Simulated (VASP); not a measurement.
# GePd (Fm-3m) in VASP: further runs

The runs below take GePd through single point, with PBEsol.

Program: VASP 6.6.1. These are calculated values, not measurements. Logs are shortened: lines on timing, memory, paths and dates and some standing lists are left out, and cuts for length are marked.

## 1. The cell of the first run

It takes space group Fm-3m (No. 225, cubic). Conventional cell: a = 5.096 Å, b = 5.096 Å, c = 5.096 Å, α = 90.00°, β = 90.00°, γ = 90.00°. Within 3.4 Å of Pd (site symmetry m-3m) lie 6 Ge at 2.55 Å. Ge (site symmetry m-3m) has 6 Pd at 2.55 Å within 3.4 Å.

## 2. Single point, PBEsol (volume scaled by 0.980)

Input file INCAR:

```
ALGO     = Normal         # electronic algorithm
EDIFF    = 1E-7           # SCF threshold, eV
ENCUT    = 520            # plane-wave cutoff, eV
GGA      = PS             # functional
ISIF     = 2              # what is computed and relaxed
ISMEAR   = 0              # smearing method
LASPH    = T              # aspherical terms in the spheres
LCHARG   = T              # write CHGCAR
LELF     = T              # ELF
LREAL    = F              # projectors in reciprocal space
LVHAR    = T            
LWAVE    = F              # write WAVECAR
NBANDS   = 19             # bands
NELM     = 100            # most SCF steps
PREC     = Accurate       # precision mode
SIGMA    = 0.05           # smearing width, eV
```

Input file KPOINTS:

```
k-points
0
Gamma
  10 10 10
```

Input file POSCAR:

```
GePd
1.0
    0.0000000000      2.5478530521      2.5478530521
    2.5478530521      0.0000000000      2.5478530521
    2.5478530521      2.5478530521      0.0000000000
Pd Ge
1 1
Direct
    0.5000000000      0.5000000000      0.5000000000
    0.0000000000      0.0000000000      0.0000000000
```

Potentials or basis: VASP PAW PBE potentials, release 64 (Pd, Ge_d).

Run with:

```
$ cat potpaw_PBE.64/Pd/POTCAR potpaw_PBE.64/Ge_d/POTCAR > POTCAR
$ mpirun -np 1 vasp_std > vasp.out
```

OUTCAR:

```text
EDIFF = 1E-7
   ENCUT = 520
   GGA = PS
   ISIF = 2
   ISMEAR = 0
   LASPH = T
   LREAL = F
   NELM = 100
   PREC = Accurate

 ion  position               nearest neighbor table
   1  0.500  0.500  0.500-   2 2.55   2 2.55   2 2.55   2 2.55   2 2.55   2 2.55
   2  0.000  0.000  0.000-   1 2.55   1 2.55   1 2.55   1 2.55   1 2.55   1 2.55

  LATTYP: Found a face centered cubic cell.
 ALAT       =     5.0957061042

  Lattice vectors:

 A1 = (   0.0000000000,   2.5478530521,   2.5478530521)
 A2 = (   2.5478530521,   0.0000000000,   2.5478530521)
 A3 = (   2.5478530521,   2.5478530521,   0.0000000000)

Analysis of symmetry for initial positions (statically):
=====================================================================
 Subroutine PRICEL returns:
 Original cell was already a primitive cell.

 Routine SETGRP: Setting up the symmetry group for a
 face centered cubic supercell.

 Subroutine GETGRP returns: Found 48 space group operations
 (whereof 48 operations were pure point group operations)
 out of a pool of 48 trial point group operations.

The static configuration has the point symmetry O_h .

Analysis of symmetry for dynamics (positions and initial velocities):
=====================================================================
 Subroutine PRICEL returns:
 Original cell was already a primitive cell.

 Routine SETGRP: Setting up the symmetry group for a
 face centered cubic supercell.

 Subroutine GETGRP returns: Found 48 space group operations
 (whereof 48 operations were pure point group operations)
 out of a pool of 48 trial point group operations.

The dynamic configuration has the point symmetry O_h .

 Subroutine INISYM returns: Found 48 space group operations
 (whereof 48 operations are pure point group operations),
 and found     1 'primitive' translations

----------------------------------------------------------------------------------------

                                     Primitive cell

  volume of cell :      33.0791

  direct lattice vectors                    reciprocal lattice vectors
     0.000000000  2.547853052  2.547853052    -0.196243657  0.196243657  0.196243657
     2.547853052  0.000000000  2.547853052     0.196243657 -0.196243657  0.196243657
     2.547853052  2.547853052  0.000000000     0.196243657  0.196243657 -0.196243657

  length of vectors
     3.603208341  3.603208341  3.603208341     0.339903984  0.339903984  0.339903984

  position of ions in fractional coordinates (direct lattice)
     0.500000000  0.500000000  0.500000000
     0.000000000  0.000000000  0.000000000

  ion indices of the primitive-cell ions
[... 75 lines left out ...]
   EDIFF  = 0.1E-06   stopping-criterion for ELM
   LREAL  =      F    real-space projection
   EDIFFG = 0.1E-05   stopping-criterion for IOM
   NSW    =      0    number of steps for IOM
   IBRION =     -1    ionic relax: 0-MD 1-quasi-New 2-CG
   NFREE  =      0    steps in history (QN), initial steepest desc. (CG)
   ISIF   =      2    stress and relaxation
   ISYM   =      2    0-nonsym 1-usesym 2-fastsym
   POTIM  = 0.5000    time-step for ionic-motion
   TEBEG  =    0.0;   TEEND  =   0.0 temperature during run
   PSTRESS=    0.0 pullay stress
   NELECT =      24.0000    total number of electrons
   NUPDOWN=      -1.0000    fix difference up-down
   EMIN   =  10.00;   EMAX   =-10.00  energy-range for DOS
   EFERMI =   0.00;   METHOD = LEGACY
   ISMEAR =     0;   SIGMA  =   0.05  broadening in eV -4-tet -1-fermi 0-gaus
   EFERMI_NEDOS =   21; number of points for ismear=-14 and -15
   IALGO  =     38    algorithm
   IMIX   =      4    mixing-type and parameters
     AMIX     =   0.40;   BMIX     =  1.00
     AMIX_MAG =   1.60;   BMIX_MAG =  1.00
  volume/ion in A,a.u.               =      16.54       111.61
  Fermi-wavevector in a.u.,A,eV,Ry     =   1.471050  2.779882 29.442859  2.163989
  Thomas-Fermi vector in A             =   2.586233
   LORBIT       =      0    0 simple, 1 ext, 2 COOP (PROOUT), +10 PAW based schemes
   GGA     = PS    functional components
   LHFCALC =     F    Hartree Fock is set to
   AEXX    =    0.0000 exact exchange contribution
   IVDW    =     0    specifies the selected vdW correction
   LEPSILON=     F    determine dielectric tensor
   LRPA    =     F    only Hartree local field effects (RPA)
 non-spin polarized calculation
 Gauss-broadening in eV      SIGMA  =   0.05
  energy-cutoff  :      520.00
  volume of cell :       33.08
 maximum number of plane-waves:       914
   NGX = 13   NGY = 13   NGZ = 13

 number of electron      23.9999989 magnetization

 Free energy of the ion-electron system (eV)
  ---------------------------------------------------
  ext. energy  EPLUGINS =         0.00000000
  ---------------------------------------------------
  free energy    TOTEN  =       -11.15383941 eV

  energy without entropy =      -11.15310999  energy(sigma->0) =      -11.15347470

 E-fermi :   8.3532     XC(G=0): -12.2946

 val. band max:        8.2548776530   @ k =  -0.4000   0.4000   0.1000
 cond. band min:       8.3567835533   @ k =   0.4000   0.3000   0.0000
 fundamental gap:      0.1019059003
 Fermi energy:         8.3531688637

 k-point     1 :       0.0000    0.0000    0.0000
  band No.  band energies     occupation
      1     -16.3088      2.00000
      2     -16.3088      2.00000
      3     -16.2760      2.00000
      4     -16.2760      2.00000
      5     -16.2760      2.00000
      6      -3.3531      2.00000
[... 505 lines left out ...]
      6      -1.2011      2.00000
[... 11 lines left out ...]
     18      21.9827      0.00000
     19      24.9882      0.00000

 [... further k-points ...]

------------------------ aborting loop because EDIFF is reached ----------------------------------------

  FORCE on cell =-STRESS in cart. coord.  units (eV):
  Direction    XX          YY          ZZ          XY          YZ          ZX
  --------------------------------------------------------------------------------------
  -------------------------------------------------------------------------------------
  Total        0.6001183      0.6001183      0.6001183     -0.0000000     -0.0000000      0.0000000
  in kB       29.0666069     29.0666069     29.0666069     -0.0000000     -0.0000000      0.0000000
  external PRESSURE =      29.0666069 kB  Pullay stress =       0.0000000 kB

 VOLUME and BASIS-vectors are now :
 -----------------------------------------------------------------------------
  energy-cutoff  :      520.00
  volume of cell :       33.08
      direct lattice vectors                 reciprocal lattice vectors
     0.000000000  2.547853052  2.547853052    -0.196243657  0.196243657  0.196243657
     2.547853052  0.000000000  2.547853052     0.196243657 -0.196243657  0.196243657
     2.547853052  2.547853052  0.000000000     0.196243657  0.196243657 -0.196243657

 POSITION                                       TOTAL-FORCE (eV/Angst)
 -----------------------------------------------------------------------------------
      2.54785      2.54785      2.54785        -0.000000      0.000000     -0.000000
      0.00000      0.00000      0.00000         0.000000     -0.000000      0.000000
 -----------------------------------------------------------------------------------
    total drift:                                0.000000      0.000000      0.000000

  FREE ENERGIE OF THE ION-ELECTRON SYSTEM (eV)
  ---------------------------------------------------
  free  energy   TOTEN  =       -11.1538394117 eV

  energy  without entropy=      -11.1531099891  energy(sigma->0) =      -11.15347470
```

stdout:

```text
POSCAR found type information on POSCAR PdGe
 POSCAR found :  2 types and       2 ions
 scaLAPACK will be used
 -----------------------------------------------------------------------------
|                                                                             |
|                                                                             |
|     You enforced a specific xc type in the INCAR file but a different       |
|     I HOPE YOU KNOW WHAT YOU ARE DOING!                                     |
|                                                                             |
 -----------------------------------------------------------------------------

 LDA part: xc-table for (Slater+PW92), standard interpolation
 POSCAR, INCAR and KPOINTS ok, starting setup
 FFT: planning ... GRIDC
 FFT: planning ... GRID_SOFT
 FFT: planning ... GRID
 WAVECAR not read
 entering main loop
```

It took 37 s on 1 thread of Intel Xeon Platinum 8375C at 2.90GHz (Ice Lake), shared host; peak memory 0.18 GiB.

Results:

| Property | Result |
| --- | --- |
| Free energy | -11.1538 eV |
| Pressure | 2.9 GPa |
| Band gap on the k mesh | zero (band 12 reaches 11.37 eV, above the bottom of band 13 at 7.59 eV) |

Caveat: the cell differs from its parent crystal (volume scaled by 0.980); the PAW data sets were made with another functional, which shifts forces and pressure a little.

## 3. Single point, PBEsol

This run uses another cell than the first one, of 16.90 Å³/atom, 1.022 times its volume.

Input file INCAR:

```
PREC = Accurate ; ENCUT = 520
EDIFF = 1E-6 ; ISMEAR = 0
SIGMA = 0.05 ; LREAL = F
LASPH = T ; NELM = 60
ALGO = Normal ; ISIF = 2
LWAVE = F ; LCHARG = F
GGA = PS ; NBANDS = 19
```

Input file KPOINTS:

```
regular mesh
0
Gamma
  10 10 10
```

Input file POSCAR:

```
GePd
1.0
    0.0000000000      2.5662654533      2.5662654533
    2.5662654533      0.0000000000      2.5662654533
    2.5662654533      2.5662654533      0.0000000000
Pd Ge
1 1
Direct
    0.5000000000      0.5000000000      0.5000000000
    0.0000000000      0.0000000000      0.0000000000
```

Potentials or basis: VASP PAW PBE potentials, release 64 (Pd, Ge_d).

Run with:

```
$ cat potpaw_PBE.64/Pd/POTCAR potpaw_PBE.64/Ge_d/POTCAR > POTCAR
$ mpirun -np 1 vasp_std > vasp.out
```

OUTCAR:

```text
PREC = Accurate
   ENCUT = 520
   EDIFF = 1E-6
   ISMEAR = 0
   LREAL = F
   LASPH = T
   NELM = 60
   ISIF = 2
   GGA = PS

 ion  position               nearest neighbor table
   1  0.500  0.500  0.500-   2 2.57   2 2.57   2 2.57   2 2.57   2 2.57   2 2.57
   2  0.000  0.000  0.000-   1 2.57   1 2.57   1 2.57   1 2.57   1 2.57   1 2.57

  LATTYP: Found a face centered cubic cell.
 ALAT       =     5.1325309066

  Lattice vectors:

 A1 = (   0.0000000000,   2.5662654533,   2.5662654533)
 A2 = (   2.5662654533,   0.0000000000,   2.5662654533)
 A3 = (   2.5662654533,   2.5662654533,   0.0000000000)

Analysis of symmetry for initial positions (statically):
=====================================================================
 Subroutine PRICEL returns:
 Original cell was already a primitive cell.

 Routine SETGRP: Setting up the symmetry group for a
 face centered cubic supercell.

 Subroutine GETGRP returns: Found 48 space group operations
 (whereof 48 operations were pure point group operations)
 out of a pool of 48 trial point group operations.

The static configuration has the point symmetry O_h .

Analysis of symmetry for dynamics (positions and initial velocities):
=====================================================================
 Subroutine PRICEL returns:
 Original cell was already a primitive cell.

 Routine SETGRP: Setting up the symmetry group for a
 face centered cubic supercell.

 Subroutine GETGRP returns: Found 48 space group operations
 (whereof 48 operations were pure point group operations)
 out of a pool of 48 trial point group operations.

The dynamic configuration has the point symmetry O_h .

 Subroutine INISYM returns: Found 48 space group operations
[... 109 lines left out ...]
   NUPDOWN=      -1.0000    fix difference up-down
   EMIN   =  10.00;   EMAX   =-10.00  energy-range for DOS
   EFERMI =   0.00;   METHOD = LEGACY
   ISMEAR =     0;   SIGMA  =   0.05  broadening in eV -4-tet -1-fermi 0-gaus
   EFERMI_NEDOS =   21; number of points for ismear=-14 and -15
   IALGO  =     38    algorithm
   IMIX   =      4    mixing-type and parameters
     AMIX     =   0.40;   BMIX     =  1.00
     AMIX_MAG =   1.60;   BMIX_MAG =  1.00
  volume/ion in A,a.u.               =      16.90       114.05
  Fermi-wavevector in a.u.,A,eV,Ry     =   1.460496  2.759937 29.021883  2.133048
  Thomas-Fermi vector in A             =   2.576939
   LORBIT       =      0    0 simple, 1 ext, 2 COOP (PROOUT), +10 PAW based schemes
   GGA     = PS    functional components
   LHFCALC =     F    Hartree Fock is set to
   AEXX    =    0.0000 exact exchange contribution
   IVDW    =     0    specifies the selected vdW correction
   LEPSILON=     F    determine dielectric tensor
   LRPA    =     F    only Hartree local field effects (RPA)
 non-spin polarized calculation
 Gauss-broadening in eV      SIGMA  =   0.05
  energy-cutoff  :      520.00
  volume of cell :       33.80
 maximum number of plane-waves:       941
   NGX = 13   NGY = 13   NGZ = 13

 number of electron      23.9999988 magnetization

 Free energy of the ion-electron system (eV)
  ---------------------------------------------------
  ext. energy  EPLUGINS =         0.00000000
  ---------------------------------------------------
  free energy    TOTEN  =       -11.16051575 eV

  energy without entropy =      -11.15976065  energy(sigma->0) =      -11.16013820

 E-fermi :   8.0494     XC(G=0): -12.1736

 val. band max:        7.9394782335   @ k =  -0.4000   0.4000   0.1000
 cond. band min:       8.0543245363   @ k =   0.4000   0.3000   0.0000
 fundamental gap:      0.1148463028
 Fermi energy:         8.0494209882

 k-point     1 :       0.0000    0.0000    0.0000
  band No.  band energies     occupation
      1     -16.5883      2.00000
      2     -16.5883      2.00000
      3     -16.5578      2.00000
      4     -16.5578      2.00000
      5     -16.5578      2.00000
      6      -3.4785      2.00000
[... 505 lines left out ...]
      6      -1.3743      2.00000
[... 11 lines left out ...]
     18      21.5376      0.00000
     19      24.4348      0.00000

 [... further k-points ...]

------------------------ aborting loop because EDIFF is reached ----------------------------------------

  FORCE on cell =-STRESS in cart. coord.  units (eV):
  Direction    XX          YY          ZZ          XY          YZ          ZX
  --------------------------------------------------------------------------------------
  -------------------------------------------------------------------------------------
  Total       -0.0140982     -0.0140982     -0.0140982     -0.0000000     -0.0000000      0.0000000
  in kB       -0.6682496     -0.6682496     -0.6682496     -0.0000000     -0.0000000      0.0000000
  external PRESSURE =      -0.6682496 kB  Pullay stress =       0.0000000 kB

 VOLUME and BASIS-vectors are now :
 -----------------------------------------------------------------------------
  energy-cutoff  :      520.00
  volume of cell :       33.80
      direct lattice vectors                 reciprocal lattice vectors
     0.000000000  2.566265453  2.566265453    -0.194835651  0.194835651  0.194835651
     2.566265453  0.000000000  2.566265453     0.194835651 -0.194835651  0.194835651
     2.566265453  2.566265453  0.000000000     0.194835651  0.194835651 -0.194835651

 POSITION                                       TOTAL-FORCE (eV/Angst)
 -----------------------------------------------------------------------------------
      2.56627      2.56627      2.56627         0.000000      0.000000      0.000000
      0.00000      0.00000      0.00000        -0.000000     -0.000000     -0.000000
 -----------------------------------------------------------------------------------
    total drift:                                0.000000      0.000000      0.000000

  FREE ENERGIE OF THE ION-ELECTRON SYSTEM (eV)
  ---------------------------------------------------
  free  energy   TOTEN  =       -11.1605157505 eV

  energy  without entropy=      -11.1597606464  energy(sigma->0) =      -11.16013820
```

Wall time 29 s (1 thread of Intel Xeon Platinum 8375C at 2.90GHz (Ice Lake), shared host); peak memory 0.18 GiB.

What came out:

```
Free energy            : -11.1605 eV
Pressure               : -0.1 GPa
Band gap on the k mesh : zero (band 12 reaches 11.03 eV, above the bottom of band 13 at 7.28 eV)
```

Caveat: the PAW data sets were made with another functional, which shifts forces and pressure a little.
